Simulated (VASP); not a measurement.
Data:

```
PtSe2
1.0
    1.81875    -3.15016     0.00000
    1.81875     3.15016     0.00000
    0.00000     0.00000     4.95402
Pt Se
1 2
Direct
  0.00000   0.00000   0.00000
  0.33333   0.66667   0.25500
  0.66667   0.33333   0.74500
```

Calculation: PBE GGA, VASP's PBE PAW potentials (set 64) (plane waves; VASP). Run with 300 eV cut-off, 8×8×5 Γ-centred mesh, Fermi-Dirac smearing of 0.020 eV, potentials Pt Se.

At this cut-off the stress carries a Pulay error, which pulls relaxed volumes low. Energy and stress use the plane-wave basis of the starting cell.

The ions, cell shape and volume are relaxed. What does this cell relax into?

```
PtSe2
1.0
    1.88434    -3.26377     0.00000
    1.88434     3.26377     0.00000
    0.00000     0.00000     5.64218
Pt Se
1 2
Direct
  0.00000   0.00000   0.00000
  0.33333   0.66667   0.22972
  0.66667   0.33333   0.77028
```
Space group P-3m1 (164), at a tolerance of 0.03 Å.

How do energy and volume change from the first to the last step?

The energy (σ→0) changes by -115.9 meV/atom and the volume by +22.3 %, in 17 ionic steps.

```csv
step,E(σ→0) (eV),max force (eV/Å),pressure (GPa),volume (Å³)
1,-13.9354,1.228,16.81,56.77
2,-13.5218,1.658,-14.07,74.66
3,-14.2433,0.332,-0.54,62.97
4,-14.2443,0.275,0.07,62.66
5,-14.2443,0.252,0.34,62.54
6,-14.2499,0.174,0.25,62.82
7,-14.2536,0.035,0.13,63.35
8,-14.2561,0.041,0.10,63.65
9,-14.2636,0.048,0.02,64.58
10,-14.2744,0.024,-0.05,66.40
11,-14.2823,0.059,0.14,69.99
12,-14.2827,0.037,0.11,69.08
13,-14.2828,0.044,0.13,69.37
14,-14.2743,0.272,-1.88,70.45
15,-14.2829,0.009,-0.10,69.48
16,-14.2823,0.024,0.23,69.17
17,-14.2830,0.001,-0.01,69.40
```

The structure is a typed PtSe2 crystal. This run relaxes it. PtSe2 is layered, and PBE without a dispersion correction binds the layers too weakly, so the relaxed c axis comes out too long. Symmetry was kept, so distortions that lower it aren't found. The run is one of a series of settings (EDIFFG = -0.01, IBRION = 2, ISIF = 3, NSW = 50 against the base run), some of them coarse on purpose.
